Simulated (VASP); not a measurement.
VASP runs on Ga3Tc (space group I4/mmm) share one base input (LDA (Ceperley-Alder, Perdew-Zunger), plane waves, VASP's LDA PAW potentials (set 64)) and change the settings named in each case.

File POSCAR:
```
Ga3Tc
1
   -1.8956450000     1.8956450000     4.0457500000
    1.8956450000    -1.8956450000     4.0457500000
    1.8956450000     1.8956450000    -4.0457500000
Ga Tc
3 1
Direct
  0.7500000000   0.2500000000   0.5000000000
  0.2500000000   0.7500000000   0.5000000000
  0.5000000000   0.5000000000   0.0000000000
  0.0000000000   0.0000000000   0.0000000000
```

### INCAR
```
SYSTEM = Ga3Tc
PREC = Accurate
ENCUT = 300
EDIFF = 1E-6
NELM = 100
ALGO = Normal
LREAL = .FALSE.
LASPH = .TRUE.
ISMEAR = 0
SIGMA = 0.1
LMAXMIX = 4
LWAVE = .FALSE.
LCHARG = .FALSE.
ISIF = 2
```

KPOINTS:
```
Automatic mesh
0
Gamma
9 9 9
0 0 0
```

POTCAR, in this order: Ga_d Tc_pv (LDA.64 set). Program: vasp_std.

```tsv
change	E(σ→0) (eV/atom)	pressure (GPa)	−TS (eV)
base run	-5.7157	-5.73	-0.0162
GGA = PS, POTCAR Ga_d Tc_pv (PBE.64 set)	-5.4129	-1.95	-0.0160
GGA_COMPAT = .FALSE., LNONCOLLINEAR = .TRUE., LSORBIT = .TRUE., MAGMOM = 0.0 0.0 0.0 0.0 0.0 0.0 0.0 0.0 0.0 0.0 0.0 0.0, program vasp_ncl	-5.7464	___	___
KPOINTS 3×3×3 Γ-centred mesh	-5.7427	-5.62	-0.0218
```

What belongs in the gaps?

- GGA_COMPAT = .FALSE., LNONCOLLINEAR = .TRUE., LSORBIT = .TRUE., MAGMOM = 0.0 0.0 0.0 0.0 0.0 0.0 0.0 0.0 0.0 0.0 0.0 0.0, program vasp_ncl, pressure (GPa): -5.74
- GGA_COMPAT = .FALSE., LNONCOLLINEAR = .TRUE., LSORBIT = .TRUE., MAGMOM = 0.0 0.0 0.0 0.0 0.0 0.0 0.0 0.0 0.0 0.0 0.0 0.0, program vasp_ncl, −TS (eV): -0.0154

Energies of different potentials or functionals have different zeros.  At 300 eV the pressure can carry a Pulay error.

Left out are runs that ran out of time, are held back, or changed the cell or the kind of run, fixed moments of cells without a moment, rows past the twelfth, gaps on odd meshes, pressures of charged cells and columns that move by less than the noise.

The structure comes from a computed database's Ga3Tc entry; how it stands against other phases isn't given here. The cell was not relaxed at this level.
